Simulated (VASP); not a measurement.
Consider the following.

```
CELL_PARAMETERS angstrom
      3.18286     0.00000     0.00000
     -1.59143     2.75643     0.00000
      0.00000     0.00000    16.94275
ATOMIC_POSITIONS crystal
  W  0.00000 0.00000 0.00000
  S  0.33333 0.66667 0.90796
  S  0.33333 0.66667 0.09204
```

Calculation: r2SCAN meta-GGA, VASP's PBE PAW potentials (set 64) (plane waves; VASP). Numerical set-up: 400 eV cut-off, 9×9×2 Γ-centred mesh, tetrahedra with Blöchl corrections, potentials W_sv S.

The cell holds a wide vacuum, so values per volume refer to the whole cell. The path is coarsely sampled, so an indirect gap can come out somewhat too large. Unless said otherwise, spin-orbit coupling is left out, though it shifts the bands of the heavy elements here.

Task: Tabulate the total density of states (states/eV per cell) against energy (eV; zero at the valence-band maximum or, without a gap, the Fermi level).

Result: 
```
E (eV) | DOS (states/eV)
    -9.98 |  0.00
    -9.62 |  0.00
    -9.14 |  0.00
    -8.78 |  0.00
    -8.42 |  0.00
    -8.06 |  0.00
    -7.58 |  0.00
    -7.22 |  0.00
    -6.86 |  0.00
    -6.38 | ####### 1.49
    -6.02 | ################ 3.42
    -5.66 | ############ 2.52
    -5.30 | ####### 1.47
    -4.82 | ###### 1.32
    -4.46 | ######################## 5.01
    -4.10 | #### 0.81
    -3.62 | ############################## 6.38
    -3.26 | ####### 1.57
    -2.91 | ########### 2.30
    -2.55 | ###### 1.25
    -2.07 | ########### 2.31
    -1.71 | ############# 2.70
    -1.35 | # 0.26
    -0.99 | ############ 2.55
    -0.51 | ####### 1.58
    -0.15 | #### 0.84
     0.21 |  0.00
     0.69 |  0.00
     1.05 |  0.00
     1.41 |  0.00
     1.77 |  0.00
     2.25 | #### 0.88
     2.61 | ################ 3.35
     2.97 | ################### 4.15
     3.45 | ############## 2.90
     3.81 | ############### 3.17
     4.17 | ######## 1.68
     4.53 | ### 0.68
     5.01 | ########### 2.41
     5.37 | #### 0.91
```
Within 2 eV below the valence-band maximum the largest weight inside VASP's projection spheres is W d, then S p.

The cell is a sheet with vacuum, built from a database entry that may be metastable or hypothetical.
